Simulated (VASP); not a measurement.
Level of theory: PBE GGA with D3 dispersion (Becke-Johnson damping), VASP's PBE PAW potentials (set 64) (plane waves; VASP 6.6.1).

The input files of a VASP run:

### INCAR
```
! general
SYSTEM =Sb slab of BN/Sb
PREC   =Normal
ENCUT  =450
LREAL  =Auto
LASPH  =.TRUE.
SYMPREC=1E-4

! electronic loop
EDIFF  =1E-5
NELM   =100
NELMIN =4
ALGO   =Normal
LMAXMIX=4

! smearing
ISMEAR =1
SIGMA  =0.1

! functional
GGA    =PE
IVDW   =12

! ions
IBRION =2
NSW    =70
ISIF   =2
EDIFFG =-0.03

! output
LWAVE  =.TRUE.
LCHARG =.FALSE.

! other
LDIPOL =.TRUE.
IDIPOL =3
DIPOL  =0.5 0.5 0.5
```

**POSCAR**
```
Sb slab of BN/Sb
1
    4.3370560000     0.0000000000     0.0000000000
   -2.1685280000     3.7560000000     0.0000000000
    0.0000000000     0.0000000000    20.2630900000
Sb
4
Direct
  0.0000000000   0.0000000000   0.3701310000
  0.3333330000   0.6666670000   0.4444740000
  0.6666670000   0.3333330000   0.5555260000
  0.0000000000   0.0000000000   0.6298690000
```

File KPOINTS:
```
Automatic mesh
0
Gamma
6 6 1
0 0 0
```

POTCAR, in this order: Sb (PBE.64 set). Program: vasp_std.

Output of the run:

File OUTCAR:
```
 ion  position               nearest neighbor table
   1  0.000  0.000  0.370-   2 2.92   2 2.92   2 2.92
   2  0.333  0.667  0.444-   1 2.92   1 2.92   1 2.92   3 3.37   3 3.37   3 3.37
   3  0.667  0.333  0.556-   4 2.92   4 2.92   4 2.92   2 3.37   2 3.37   2 3.37
   4  0.000  0.000  0.630-   3 2.92   3 2.92   3 2.92
  LATTYP: Found a hexagonal cell.
 ALAT       =     4.3370560000
 C/A-ratio  =     4.6720840127
 Subroutine PRICEL returns:
 Original cell was already a primitive cell.
 Subroutine GETGRP returns: Found 12 space group operations
The static configuration has the point symmetry D_3d.
The dynamic configuration has the point symmetry D_3d.
 Subroutine INISYM returns: Found 12 space group operations
 Subroutine IBZKPT returns following result:
 Found      7 irreducible k-points:

 Following reciprocal coordinates:
            Coordinates               Weight
  0.000000  0.000000  0.000000      1.000000
  0.166667 -0.000000  0.000000      6.000000
  0.333333 -0.000000  0.000000      6.000000
  0.500000 -0.000000  0.000000      3.000000
  0.166667  0.166667  0.000000      6.000000
  0.333333  0.166667  0.000000     12.000000
  0.333333  0.333333  0.000000      2.000000
   k-points           NKPTS =      7   k-points in BZ     NKDIM =      7   number of bands    NBANDS=     14
   number of dos      NEDOS =    301   number of ions     NIONS =      4
   total plane-waves  NPLWV =  62208
   dimension x,y,z NGX =    24 NGY =   24 NGZ =  108
   dimension x,y,z NGXF=    48 NGYF=   48 NGZF=  216
   ions per type =               4
   PREC   = normal    normal or accurate (medium, high low for compatibility)
   ISTART =      0    job   : 0-new  1-cont  2-samecut
   ICHARG =      2    charge: 1-file 2-atom 10-const
   ISPIN  =      1    spin polarized calculation?
   LNONCOLLINEAR =      F non collinear calculations
   LSORBIT =      F    spin-orbit coupling
   INIWAV =      1    electr: 0-lowe 1-rand  2-diag
   ENCUT  =  450.0 eV  33.07 Ry    5.75 a.u.   7.50  7.50 35.05*2*pi/ulx,y,z
...
```

**OSZICAR**
```
       N       E                     dE             d eps       ncg     rms          rms(c)
DAV:   1     0.112429244907E+03    0.11243E+03   -0.54701E+03   196   0.888E+02
DAV:   2    -0.585576749838E+01   -0.11829E+03   -0.11540E+03   290   0.151E+02
DAV:   3    -0.160721242481E+02   -0.10216E+02   -0.10173E+02   256   0.527E+01
DAV:   4    -0.163093799880E+02   -0.23726E+00   -0.23689E+00   258   0.995E+00
DAV:   5    -0.163209324167E+02   -0.11552E-01   -0.11552E-01   306   0.236E+00    0.405E+00
DAV:   6    -0.162904557678E+02    0.30477E-01   -0.27193E-02   238   0.985E-01    0.249E+00
DAV:   7    -0.162726116539E+02    0.17844E-01   -0.50845E-02   244   0.136E+00    0.135E-01
DAV:   8    -0.162727044958E+02   -0.92842E-04   -0.27371E-03   280   0.332E-01    0.822E-02
DAV:   9    -0.162726982331E+02    0.62627E-05   -0.85019E-04   244   0.166E-01    0.313E-02
DAV:  10    -0.162726741532E+02    0.24080E-04   -0.23264E-04   256   0.766E-02    0.151E-02
DAV:  11    -0.162727013898E+02   -0.27237E-04   -0.44594E-05   232   0.356E-02    0.683E-03
DAV:  12    -0.162727572724E+02   -0.55883E-04   -0.20430E-05   222   0.189E-02    0.414E-03
DAV:  13    -0.162727795817E+02   -0.22309E-04   -0.95588E-06   166   0.134E-02    0.203E-03
DAV:  14    -0.162727949880E+02   -0.15406E-04   -0.54945E-06   172   0.919E-03    0.142E-03
DAV:  15    -0.162728073668E+02   -0.12379E-04   -0.98264E-07   122   0.518E-03    0.724E-04
DAV:  16    -0.162728200284E+02   -0.12662E-04   -0.59216E-07   116   0.305E-03    0.655E-04
DAV:  17    -0.162728313884E+02   -0.11360E-04   -0.35622E-07   110   0.211E-03    0.443E-04
DAV:  18    -0.162728332696E+02   -0.18812E-05   -0.68473E-08    98   0.104E-03
   1 F= -.17563071E+02 E0= -.17563083E+02  d E =-.175631E+02
       N       E                     dE             d eps       ncg     rms          rms(c)
DAV:   1    -0.162732825714E+02   -0.45118E-03   -0.13100E-02   202   0.716E-01    0.399E-02
DAV:   2    -0.162733268300E+02   -0.44259E-04   -0.74573E-04   250   0.161E-01    0.883E-03
DAV:   3    -0.162733245702E+02    0.22598E-05   -0.17287E-05   204   0.288E-02    0.520E-03
DAV:   4    -0.162733225184E+02    0.20518E-05   -0.26831E-06    98   0.110E-02
   2 F= -.17563652E+02 E0= -.17563727E+02  d E =-.580839E-03
       N       E                     dE             d eps       ncg     rms          rms(c)
DAV:   1    -0.162733346328E+02   -0.10063E-04   -0.60991E-04   208   0.154E-01    0.885E-03
DAV:   2    -0.162733365355E+02   -0.19027E-05   -0.37772E-05   232   0.360E-02    0.209E-03
DAV:   3    -0.162733361945E+02    0.34098E-06   -0.84165E-07   104   0.717E-03    0.126E-03
DAV:   4    -0.162733357744E+02    0.42015E-06   -0.39694E-07    98   0.475E-03
   3 F= -.17563685E+02 E0= -.17563772E+02  d E =-.613717E-03
       N       E                     dE             d eps       ncg     rms          rms(c)
DAV:   1    -0.162732841566E+02    0.52038E-04   -0.24323E-03   202   0.308E-01    0.171E-02
DAV:   2    -0.162732918446E+02   -0.76880E-05   -0.14119E-04   250   0.700E-02    0.374E-03
DAV:   3    -0.162732909678E+02    0.87675E-06   -0.25229E-06   110   0.126E-02    0.217E-03
DAV:   4    -0.162732901096E+02    0.85823E-06   -0.11821E-06    98   0.815E-03
   4 F= -.17563678E+02 E0= -.17563789E+02  d E =-.607169E-03
       N       E                     dE             d eps       ncg     rms          rms(c)
DAV:   1    -0.162733360125E+02   -0.45045E-04   -0.13059E-03   202   0.226E-01    0.127E-02
DAV:   2    -0.162733413884E+02   -0.53759E-05   -0.73065E-05   244   0.501E-02    0.284E-03
DAV:   3    -0.162733418184E+02   -0.43003E-06   -0.12901E-06   104   0.886E-03    0.153E-03
DAV:   4    -0.162733423086E+02   -0.49018E-06   -0.58301E-07    98   0.553E-03
   5 F= -.17563702E+02 E0= -.17563796E+02  d E =-.630747E-03
       N       E                     dE             d eps       ncg     rms          rms(c)
DAV:   1    -0.162733504329E+02   -0.86145E-05   -0.32751E-04   202   0.113E-01    0.629E-03
DAV:   2    -0.162733509951E+02   -0.56220E-06   -0.16713E-05   140   0.249E-02    0.174E-03
DAV:   3    -0.162733507421E+02    0.25303E-06   -0.12848E-06    98   0.823E-03    0.684E-04
DAV:   4    -0.162733505646E+02    0.17749E-06   -0.39724E-07    98   0.440E-03
   6 F= -.17563725E+02 E0= -.17563827E+02  d E =-.653325E-03
       N       E                     dE             d eps       ncg     rms          rms(c)
DAV:   1    -0.162733326386E+02    0.18103E-04   -0.81810E-05   232   0.565E-02    0.311E-03
DAV:   2    -0.162733326899E+02   -0.51258E-07   -0.44081E-06    98   0.132E-02    0.942E-04
DAV:   3    -0.162733325515E+02    0.13841E-06   -0.52312E-07    98   0.559E-03    0.397E-04
DAV:   4    -0.162733324828E+02    0.68711E-07   -0.15840E-07    98   0.302E-03
   7 F= -.17563714E+02 E0= -.17563820E+02  d E =-.642396E-03
       N       E                     dE             d eps       ncg     rms          rms(c)
DAV:   1    -0.162733514878E+02   -0.18936E-04   -0.31502E-05   196   0.351E-02    0.201E-03
DAV:   2    -0.162733517022E+02   -0.21441E-06   -0.14827E-06    98   0.755E-03    0.677E-04
DAV:   3    -0.162733518213E+02   -0.11903E-06   -0.15355E-07    98   0.292E-03    0.219E-04
DAV:   4    -0.162733518769E+02   -0.55613E-07   -0.44494E-08    98   0.149E-03
   8 F= -.17563729E+02 E0= -.17563833E+02  d E =-.657336E-03
       N       E                     dE             d eps       ncg     rms          rms(c)
DAV:   1    -0.162726733640E+02    0.67846E-03   -0.41555E-03   202   0.395E-01    0.138E-02
DAV:   2    -0.162726936579E+02   -0.20294E-04   -0.22881E-04   214   0.858E-02    0.531E-03
DAV:   3    -0.162726934777E+02    0.18020E-06   -0.55308E-06    98   0.182E-02    0.257E-03
DAV:   4    -0.162726936431E+02   -0.16537E-06   -0.17794E-06    98   0.101E-02
   9 F= -.17563753E+02 E0= -.17563863E+02  d E =-.240323E-04
```

OUTCAR:
```
------------------------ aborting loop because EDIFF is reached ----------------------------------------
 Edisp (eV)   -1.29106
  FORCE on cell =-STRESS in cart. coord.  units (eV):
  Direction    XX          YY          ZZ          XY          YZ          ZX
  --------------------------------------------------------------------------------------
  Total      -2.33365    -2.33365     0.29801     0.00000     0.00000     0.00000
  in kB     -11.32715   -11.32714     1.44647     0.00000     0.00000     0.00000
  external pressure =       -7.07 kB  Pullay stress =        0.00 kB
  volume of cell :      330.09
      direct lattice vectors                 reciprocal lattice vectors
     4.337056000  0.000000000  0.000000000     0.230571152  0.133120341  0.000000000
    -2.168528000  3.756000000  0.000000000     0.000000000  0.266240682  0.000000000
     0.000000000  0.000000000 20.263090000     0.000000000  0.000000000  0.049350815
 POSITION                                       TOTAL-FORCE (eV/Angst)
 -----------------------------------------------------------------------------------
     -2.16853      3.75600      7.49787        -0.000000      0.000000     -0.009952
     -0.00000      2.50400      9.01511         0.000000     -0.000000     -0.015324
      2.16853      1.25200     11.24798        -0.000000      0.000000      0.015324
      4.33706      0.00000     12.76522        -0.000000     -0.000000      0.009952
 -----------------------------------------------------------------------------------
    total drift:                                0.000000     -0.000000      0.000000
  FREE ENERGIE OF THE ION-ELECTRON SYSTEM (eV)
  ---------------------------------------------------
  free  energy   TOTEN  =       -17.5637526067 eV

  energy  without entropy=      -17.5640852571  energy(sigma->0) =      -17.56386349

 reached required accuracy - stopping structural energy minimisation
```
(Selected blocks of OUTCAR.)

CONTCAR:
```
Sb slab of BN/Sb
   1.00000000000000
     4.3370559999999996    0.0000000000000000    0.0000000000000000
    -2.1685279999999998    3.7559999999999998    0.0000000000000000
     0.0000000000000000    0.0000000000000000   20.2630899999999983
  Sb
     4
Direct
     0.0000000000000000    1.0000000000000000    0.3700258691146378
     0.3333330000000032    0.6666669999999968    0.4449031855966453
     0.6666669999999968    0.3333330000000032    0.5550968144033545
     1.0000000000000000    0.0000000000000000    0.6299741308853620
```

The cell is a thin slab with vacuum, built from Sb (a7) and strained in the plane to fit a BN/Sb contact; the BN itself is absent. Only the atoms were relaxed, with the cell held fixed, so in-plane stress remains.
